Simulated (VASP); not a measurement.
Given:

```
Al3Sc
1.0
    4.10636     0.00000     0.00000
    0.00000     4.10636     0.00000
    0.00000     0.00000     4.10636
Sc Al
1 3
Direct
  0.00000   0.00000   0.00000
  0.00000   0.50000   0.50000
  0.50000   0.00000   0.51218
  0.50000   0.50000   0.00000
```

All values below come from PBE GGA, VASP's PBE PAW potentials (set 64) (plane waves; VASP). Numerical set-up: 480 eV cut-off, 8×8×8 Γ-centred mesh, first-order Methfessel-Paxton smearing of 0.10 eV, potentials Sc_sv Al.

Task: What does the run give for the energy per atom (σ→0), largest force, band gap (on the k-mesh) with the smallest direct gap where there is one?

Result: 
The band gap (on the k-mesh) is none (metal, semimetal or under 0.01 eV) and the energy per atom (σ→0) comes out as -4.822 eV/atom. The largest force comes out as 0.00595 Ha/bohr.

The absolute energy has meaning only against runs of the same code, potentials and settings.

The compound is Al3Sc in the L1_2 structure. This cell was strained or had an atom moved on purpose.
